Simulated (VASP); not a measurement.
## LiNbO3 (space group R-3c): computed properties

These are PBEsol GGA, VASP's PBE PAW potentials (set 64) (plane waves; VASP) values and carry that method's errors.

```yaml
space_group: R-3c (167)
cell: a = 5.1871 Å, b = 5.1871 Å, c = 13.6323 Å, α = 90.00°, β = 90.00°, γ = 120.00°
volume_per_atom: 10.59 Å^3/atom
band gap (over mesh and band path): 2.54 eV
smallest direct gap (over mesh and band path): 2.64 eV
density: 4.64 g/cm³
```

Space group R-3c, hexagonal axes (No. 167); a = 5.187 Å, b = 5.187 Å, c = 13.632 Å, α = 90.00°, β = 90.00°, γ = 120.00°

```csv
atom,site,symmetry,x,y,z
Li,6a,32,0.0000,0.0000,0.2500
Nb,6b,-3.,0.0000,0.0000,0.0000
O,18e,.2,0.6195,0.6195,0.2500
```
(The calculation used a cell of 10 atoms; values per cell refer to that cell.)

The structure comes from a computed database's LiNbO3 entry (R-3c); how it stands against other phases isn't given here. It was relaxed first. Symmetry was kept, so distortions that lower it aren't found.
